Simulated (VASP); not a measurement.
Level of theory: PBEsol GGA, VASP's PBE PAW potentials (set 64) (plane waves; VASP).

VASP input:

**KPOINTS**
```
K-points
0
G
 13 13 13
0 0 0
```

File POSCAR:
```
TlCl
1
    3.7676659106     0.0000000000     0.0000000000
    0.0000000000     3.7676659106     0.0000000000
    0.0000000000     0.0000000000     3.7676659106
Tl Cl
1 1
Direct
  0.0000000000   0.0000000000   0.0000000000
  0.5000000000   0.5000000000   0.5000000000
```

INCAR:
```
NBANDS = 42
LOPTICS = .TRUE.
SYSTEM = TlCl
LASPH = .TRUE.   # aspherical one-centre terms
LCHARG = .FALSE.
GGA = PS
CSHIFT = 0.1
SIGMA = 0.01   # width (eV)
ENCUT = 400   # plane-wave cut-off (eV)
LWAVE = .FALSE.
NEDOS = 1001
ISMEAR = 0   # Gaussian
ALGO = Normal
LREAL = .FALSE.   # projection in real space or not
EDIFF = 1E-7   # SCF stop (eV)
LMAXMIX = 4   # l cut-off of mixed one-centre charges
NELM = 100   # most electronic steps
PREC = Accurate
```

POTCAR, in this order: Tl_d Cl (PBE.64 set). Program: vasp_std.

Output

### OSZICAR
```
       N       E                     dE             d eps       ncg     rms          rms(c)
DAV:   1     0.123804151569E+03    0.12380E+03   -0.67491E+03  7168   0.341E+02
DAV:   2    -0.137873608414E+01   -0.12518E+03   -0.11705E+03  8484   0.134E+02
DAV:   3    -0.674402802205E+01   -0.53653E+01   -0.53184E+01  8624   0.246E+01
DAV:   4    -0.677206385588E+01   -0.28036E-01   -0.28030E-01  8206   0.188E+00
DAV:   5    -0.677236540358E+01   -0.30155E-03   -0.30153E-03  8564   0.189E-01    0.355E+00
DAV:   6    -0.649379114892E+01    0.27857E+00   -0.24373E-01  8432   0.161E+00    0.216E+00
DAV:   7    -0.647299647092E+01    0.20795E-01   -0.44196E-02  8764   0.585E-01    0.122E+00
DAV:   8    -0.647031639098E+01    0.26801E-02   -0.77587E-03  8322   0.289E-01    0.235E-01
DAV:   9    -0.647013805510E+01    0.17834E-03   -0.36720E-04  8444   0.526E-02    0.113E-01
DAV:  10    -0.647020067410E+01   -0.62619E-04   -0.99972E-05  8300   0.297E-02    0.306E-02
DAV:  11    -0.647019989319E+01    0.78091E-06   -0.24098E-06  8556   0.493E-03    0.233E-02
DAV:  12    -0.647019848583E+01    0.14074E-05   -0.99624E-07  8268   0.304E-03    0.556E-03
DAV:  13    -0.647019839946E+01    0.86373E-07   -0.89868E-08  8174   0.862E-04
   1 F= -.64701984E+01 E0= -.64701984E+01  d E =-.112154E-17
 imaginary and real dielectric function
```

**OUTCAR**
```
------------------------ aborting loop because EDIFF is reached ----------------------------------------
  FORCE on cell =-STRESS in cart. coord.  units (eV):
  Direction    XX          YY          ZZ          XY          YZ          ZX
  --------------------------------------------------------------------------------------
  Total       -0.0136657     -0.0136657     -0.0136657     -0.0000000     -0.0000000     -0.0000000
  in kB       -0.4093793     -0.4093793     -0.4093793     -0.0000000     -0.0000000     -0.0000000
  external PRESSURE =      -0.4093793 kB  Pullay stress =       0.0000000 kB
  volume of cell :       53.48
      direct lattice vectors                 reciprocal lattice vectors
     3.767665911  0.000000000  0.000000000     0.265416314  0.000000000  0.000000000
     0.000000000  3.767665911  0.000000000     0.000000000  0.265416314  0.000000000
     0.000000000  0.000000000  3.767665911     0.000000000  0.000000000  0.265416314
  FREE ENERGIE OF THE ION-ELECTRON SYSTEM (eV)
  ---------------------------------------------------
  free  energy   TOTEN  =        -6.4701983995 eV

  energy  without entropy=       -6.4701983995  energy(sigma->0) =       -6.47019840

 plasma frequency squared (from intraband transitions) (eV^2)
  --------------------------------------------------------------------------------------
       0.000       0.000       0.000
       0.000       0.000      -0.000
       0.000      -0.000       0.000

 plasma frequency squared (from interband transitions, int dw w eps(2)(w)) (eV^2)
  --------------------------------------------------------------------------------------
     439.086       0.000      -0.000       0.000       0.000      -0.000
      -0.000      -0.000     439.086       0.000      -0.000       0.000
       0.000       0.000      -0.000      -0.000     439.086       0.000
```
(Selected blocks of OUTCAR.)

OUTCAR:
```
 val. band max:        3.1433428854   @ k =   0.4615   0.0000   0.0000

 cond. band min:       5.1169502908   @ k =   0.4615   0.0000   0.0000


 Fermi energy:         3.1983439779

 k-point     1 :       0.0000    0.0000    0.0000
  band No.  band energies     occupation
      1     -10.9015      2.00000
      2      -6.8162      2.00000
      3      -6.8162      2.00000
      4      -6.5277      2.00000
      5      -6.5277      2.00000
      6      -6.5277      2.00000
      7      -1.5546      2.00000
      8       1.4155      2.00000
      9       1.4155      2.00000
     10       1.4155      2.00000
     11      10.7412      0.00000
     12      10.7412      0.00000
     13      11.1511      0.00000
     14      11.1511      0.00000
     15      11.1511      0.00000
     16      16.1166      0.00000
     17      17.4037      0.00000
     18      17.4037      0.00000
     19      17.4037      0.00000
     20      19.6555      0.00000
     21      19.6555      0.00000
     22      19.6555      0.00000
     23      20.3591      0.00000
     24      20.3591      0.00000
     25      25.2717      0.00000
     26      25.2717      0.00000
     27      25.2717      0.00000
     28      26.3326      0.00000
     29      29.4500      0.00000
     30      29.4500      0.00000
     31      29.4500      0.00000
     32      31.4818      0.00000
     33      32.4519      0.00000
     34      32.4519      0.00000
     35      37.0899      0.00000
     36      37.0899      0.00000
     37      37.0899      0.00000
     38      39.4705      0.00000
     39      39.4705      0.00000
     40      39.4705      0.00000
     41      41.2638      0.00000
     42      41.3052      0.00000

 k-point     2 :       0.0769    0.0000    0.0000
  band No.  band energies     occupation
      1     -10.8852      2.00000
      2      -6.8152      2.00000
      3      -6.8044      2.00000
      4      -6.5337      2.00000
      5      -6.5337      2.00000
      6      -6.5272      2.00000
...
```

Unless said otherwise, spin-orbit coupling is left out, though it shifts the bands of the heavy elements here.

The compound is TlCl in the CsCl type structure. It was relaxed first, which changed the volume by -6 %.
